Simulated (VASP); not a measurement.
These are HSE06 screened hybrid, VASP's PBE PAW potentials (set 64) (plane waves; VASP) values and carry that method's errors.

VASP input:

INCAR:
```
SYSTEM=Zn36O37
PREC=Normal; ENCUT=400; LREAL=Auto
LASPH=T; ISYM=0
EDIFF=1E-5; NELM=50; NELMIN=4
ALGO=Normal; LMAXMIX=4
ISMEAR=0; SIGMA=0.05
GGA=PE; LHFCALC=T; AEXX=0.25
HFSCREEN=0.2; PRECFOCK=Fast
ISIF=0
LWAVE=F; LCHARG=F
```

### KPOINTS
```
Automatic mesh
0
G
1 1 1
0 0 0
```

**POSCAR**
```
Zn36O37
1
    4.9323206973    -8.5430314063     0.0000000000
    4.9323206973     8.5430314063     0.0000000000
    0.0000000000     0.0000000000    10.5847754337
Zn O
36 37
Direct
  0.2210913766   0.1093312947   0.2441257722
  0.1114098553   0.2225102810   0.9970326274
  0.2256955551   0.1176712306   0.7464355796
  0.1175563557   0.2255534135   0.5020511640
  0.2212621601   0.4454374901   0.2442287840
  0.1115478736   0.5559233617   0.9976203958
  0.2252615060   0.4418414876   0.7466710051
  0.1089509761   0.5578602906   0.5021038445
  0.2204450631   0.7770514558   0.2511986682
  0.1116636917   0.8895081399   0.9974499887
  0.2233520764   0.7784922262   0.7508209751
  0.1090070876   0.8847149298   0.5020306772
  0.5540436368   0.1127213299   0.2538288483
  0.4444204190   0.2226879487   0.9974038612
  0.5604698467   0.1069791853   0.7575296228
  0.4408250359   0.2261113752   0.5023718003
  0.5574776932   0.4454944715   0.2445626988
  0.4444469923   0.5554778869   0.9973931953
  0.5512485267   0.4424834882   0.7475410232
  0.4406779276   0.5480458641   0.5026562072
  0.5541389028   0.7749276696   0.2540138730
  0.4434502838   0.8884751771   0.0071691578
  0.5602818201   0.7868334246   0.7575107989
  0.4438625704   0.8886808970   0.5018940953
  0.8917124820   0.1126271711   0.2536757443
  0.7785286264   0.2237540465   0.0071253831
  0.8792442744   0.1064638606   0.7575320483
  0.7778210222   0.2227624865   0.5017698304
  0.8899266573   0.4464328908   0.2514069438
  0.7783281582   0.5560066050   0.9978432894
  0.8890834484   0.4443880213   0.7509527135
  0.7820857189   0.5578977609   0.5022829668
  0.8899747828   0.7770739374   0.2514462894
  0.7785291278   0.8882328526   0.0071717157
  0.8893747644   0.7786923970   0.7507342367
  0.7776523857   0.8886726454   0.5017959707
  0.2136647222   0.0945178971   0.4294246399
  0.1102727419   0.2219363721   0.1868255754
  0.2224294380   0.1114633850   0.9376884905
  0.0947367788   0.2142860354   0.7003062942
  0.2135190162   0.4525102718   0.4296177615
  0.1098393411   0.5570257010   0.1862817697
  0.2223501681   0.4447540182   0.9378793573
  0.1118796610   0.5556698858   0.6910659479
  0.2227012906   0.7781292469   0.4403460417
  0.1097462612   0.8862439616   0.1861870872
  0.2243388133   0.7789676994   0.9401290611
  0.1122248351   0.8902750385   0.6909180506
  0.5525076119   0.1140496814   0.4444874271
  0.4446731486   0.2221395099   0.1871117323
  0.5573395213   0.1097413563   0.9459102129
  0.4531753572   0.2153941503   0.7002620017
  0.5720844513   0.4527691212   0.4300803510
  0.4448065312   0.5562594758   0.1870878346
  0.5562819645   0.4449717704   0.9385391921
  0.4529128111   0.5710898733   0.7003202827
  0.5522695314   0.7716467470   0.4445962964
  0.4449045745   0.8892020100   0.1962289800
  0.5574483685   0.7812688578   0.9458141575
  0.4453465177   0.8894507720   0.6913426629
  0.8944731769   0.1140143958   0.4443352562
  0.7776028843   0.2220755736   0.1962593656
  0.8854461151   0.1094596010   0.9458195720
  0.7778838748   0.2224673080   0.6912287300
  0.8885006306   0.4439716288   0.4405420683
  0.7806197911   0.5571529449   0.1865598909
  0.8883898073   0.4429146903   0.9402519528
  0.7778173396   0.5558063770   0.6912071906
  0.8885431199   0.7782207214   0.4405841306
  0.7776076389   0.8891140609   0.1962856441
  0.8884671873   0.7790604718   0.9401168773
  0.7777930602   0.8892109260   0.6911745713
  0.3317822366   0.3325004677   0.5672417461
```

POTCAR, in this order: Zn O (PBE.64 set). Program: vasp_gam. Read from the step before: WAVECAR.

Output

**OSZICAR**
```
       N       E                     dE             d eps       ncg     rms          rms(c)
DAV:   1    -0.411395865510E+03   -0.41140E+03   -0.23739E+01   957   0.430E+01    0.105E+01
DAV:   2    -0.411297711774E+03    0.98154E-01   -0.11764E+01   972   0.150E+01    0.472E+00
DAV:   3    -0.411454250116E+03   -0.15654E+00   -0.11383E+00   999   0.620E+00    0.296E+00
DAV:   4    -0.411461899999E+03   -0.76499E-02   -0.52333E-01   906   0.234E+00    0.189E+00
DAV:   5    -0.411438115995E+03    0.23784E-01   -0.62695E-02  1032   0.151E+00    0.104E+00
DAV:   6    -0.411438066357E+03    0.49638E-04   -0.52471E-02   924   0.619E-01    0.676E-01
DAV:   7    -0.411436892402E+03    0.11740E-02   -0.13554E-02  1050   0.436E-01    0.472E-01
DAV:   8    -0.411438325587E+03   -0.14332E-02   -0.13436E-02  1068   0.432E-01    0.472E-01
DAV:   9    -0.411438399116E+03   -0.73529E-04   -0.87102E-03  1203   0.506E-01    0.460E-01
DAV:  10    -0.411438344082E+03    0.55034E-04   -0.73403E-03  1122   0.532E-01    0.431E-01
DAV:  11    -0.411437813265E+03    0.53082E-03   -0.50946E-03  1194   0.424E-01    0.375E-01
DAV:  12    -0.411437255120E+03    0.55815E-03   -0.32692E-03  1239   0.293E-01    0.308E-01
DAV:  13    -0.411436664911E+03    0.59021E-03   -0.13763E-03  1203   0.201E-01    0.224E-01
DAV:  14    -0.411436307260E+03    0.35765E-03   -0.83647E-04  1113   0.120E-01    0.133E-01
DAV:  15    -0.411436228811E+03    0.78449E-04   -0.87327E-04   870   0.645E-02    0.534E-02
DAV:  16    -0.411436411195E+03   -0.18238E-03   -0.12185E-03   969   0.565E-02    0.766E-02
DAV:  17    -0.411436796487E+03   -0.38529E-03   -0.20572E-03  1005   0.147E-01    0.152E-01
DAV:  18    -0.411437222359E+03   -0.42587E-03   -0.27151E-03  1032   0.234E-01    0.213E-01
DAV:  19    -0.411437531954E+03   -0.30959E-03   -0.29336E-03  1104   0.291E-01    0.248E-01
DAV:  20    -0.411437650762E+03   -0.11881E-03   -0.27138E-03  1203   0.299E-01    0.259E-01
DAV:  21    -0.411437573018E+03    0.77745E-04   -0.20416E-03  1149   0.273E-01    0.247E-01
DAV:  22    -0.411437365518E+03    0.20750E-03   -0.13957E-03  1248   0.231E-01    0.217E-01
DAV:  23    -0.411437131378E+03    0.23414E-03   -0.87271E-04  1302   0.172E-01    0.172E-01
DAV:  24    -0.411436939944E+03    0.19143E-03   -0.45170E-04  1149   0.107E-01    0.119E-01
DAV:  25    -0.411436831652E+03    0.10829E-03   -0.24274E-04   978   0.528E-02    0.634E-02
DAV:  26    -0.411436828221E+03    0.34308E-05   -0.29351E-04   834   0.350E-02    0.216E-02
DAV:  27    -0.411436921955E+03   -0.93734E-04   -0.53733E-04   897   0.349E-02    0.588E-02
DAV:  28    -0.411437075905E+03   -0.15395E-03   -0.83671E-04   843   0.979E-02    0.104E-01
DAV:  29    -0.411437224203E+03   -0.14830E-03   -0.10452E-03  1041   0.163E-01    0.137E-01
DAV:  30    -0.411437319439E+03   -0.95236E-04   -0.10764E-03  1104   0.181E-01    0.153E-01
DAV:  31    -0.411437342028E+03   -0.22589E-04   -0.93201E-04  1167   0.177E-01    0.156E-01
DAV:  32    -0.411437296212E+03    0.45815E-04   -0.67998E-04  1131   0.159E-01    0.146E-01
DAV:  33    -0.411437213750E+03    0.82463E-04   -0.45899E-04  1311   0.131E-01    0.124E-01
DAV:  34    -0.411437130029E+03    0.83721E-04   -0.27224E-04  1275   0.934E-02    0.952E-02
DAV:  35    -0.411437066700E+03    0.63329E-04   -0.13098E-04  1095   0.543E-02    0.622E-02
DAV:  36    -0.411437038027E+03    0.28673E-04   -0.90830E-05   789   0.257E-02    0.290E-02
DAV:  37    -0.411437047904E+03   -0.98771E-05   -0.12695E-04   699   0.208E-02    0.162E-02
DAV:  38    -0.411437090894E+03   -0.42990E-04   -0.23416E-04   708   0.314E-02    0.442E-02
DAV:  39    -0.411437148866E+03   -0.57972E-04   -0.33172E-04   744   0.708E-02    0.697E-02
DAV:  40    -0.411437197804E+03   -0.48938E-04   -0.39522E-04   825   0.103E-01    0.861E-02
DAV:  41    -0.411437225442E+03   -0.27638E-04   -0.39192E-04  1032   0.109E-01    0.933E-02
DAV:  42    -0.411437225901E+03   -0.45910E-06   -0.30784E-04  1023   0.102E-01    0.931E-02
DAV:  43    -0.411437203685E+03    0.22216E-04   -0.22183E-04  1059   0.910E-02    0.847E-02
DAV:  44    -0.411437172235E+03    0.31450E-04   -0.14315E-04  1086   0.722E-02    0.701E-02
DAV:  45    -0.411437143559E+03    0.28675E-04   -0.85490E-05   987   0.479E-02    0.516E-02
DAV:  46    -0.411437125097E+03    0.18462E-04   -0.50000E-05   843   0.252E-02    0.315E-02
DAV:  47    -0.411437118814E+03    0.62833E-05   -0.31888E-05   609   0.138E-02
   1 F= -.41143712E+03 E0= -.41143712E+03  d E =-.772417E-13
```

**OUTCAR**
```
------------------------ aborting loop because EDIFF is reached ----------------------------------------
  volume of cell :      892.02
      direct lattice vectors                 reciprocal lattice vectors
     4.932320697 -8.543031406  0.000000000     0.101372159 -0.058527234  0.000000000
     4.932320697  8.543031406  0.000000000     0.101372159  0.058527234  0.000000000
     0.000000000  0.000000000 10.584775434     0.000000000  0.000000000  0.094475316
  FREE ENERGIE OF THE ION-ELECTRON SYSTEM (eV)
  ---------------------------------------------------
  free  energy   TOTEN  =      -411.4371188135 eV

  energy  without entropy=     -411.4371188135  energy(sigma->0) =     -411.43711881

  exchange ACFDT corr.  =         0.00000000  see jH, gK, PRB 81, 115126
```
(Selected blocks of OUTCAR.)

OUTCAR:
```
 val. band max:       -0.2085558118   @ k =   0.0000   0.0000   0.0000

 cond. band min:       0.3239185338   @ k =   0.0000   0.0000   0.0000


 Fermi energy:         0.0657758894

 k-point     1 :       0.0000    0.0000    0.0000
  band No.  band energies     occupation
      1     -20.0452      2.00000
      2     -19.4232      2.00000
      3     -19.2557      2.00000
      4     -19.2177      2.00000
      5     -19.1255      2.00000
      6     -19.0670      2.00000
      7     -19.0575      2.00000
      8     -19.0489      2.00000
      9     -19.0109      2.00000
     10     -18.9949      2.00000
     11     -18.9473      2.00000
     12     -18.9222      2.00000
     13     -18.8766      2.00000
     14     -18.8679      2.00000
     15     -18.8544      2.00000
     16     -18.8521      2.00000
     17     -18.8465      2.00000
     18     -18.8287      2.00000
     19     -18.8210      2.00000
     20     -18.8144      2.00000
     21     -18.8003      2.00000
     22     -18.7894      2.00000
     23     -18.7362      2.00000
     24     -18.7269      2.00000
     25     -18.6960      2.00000
     26     -18.6913      2.00000
     27     -18.6810      2.00000
     28     -18.6806      2.00000
     29     -18.6641      2.00000
     30     -18.6538      2.00000
     31     -18.6518      2.00000
     32     -18.6461      2.00000
     33     -18.6192      2.00000
     34     -18.6119      2.00000
     35     -18.5968      2.00000
     36     -18.5765      2.00000
     37     -18.3394      2.00000
     38      -7.6587      2.00000
     39      -7.5853      2.00000
     40      -7.5462      2.00000
     41      -7.2859      2.00000
     42      -7.2675      2.00000
     43      -7.0571      2.00000
     44      -7.0124      2.00000
     45      -6.9983      2.00000
     46      -6.9573      2.00000
     47      -6.9566      2.00000
     48      -6.9336      2.00000
     49      -6.9188      2.00000
     50      -6.9182      2.00000
     51      -6.9110      2.00000
...
```

The supercell is sampled at Γ alone, which is coarse: total energies, pressure and levels can be off, energies of defects by several tenths of an eV.

The cell is a supercell with a defect, built from ZnO (wurtzite): O_i. The cell's shape comes from a PBE relaxation. The run is not spin-polarised, so no state with unpaired spins was tried.
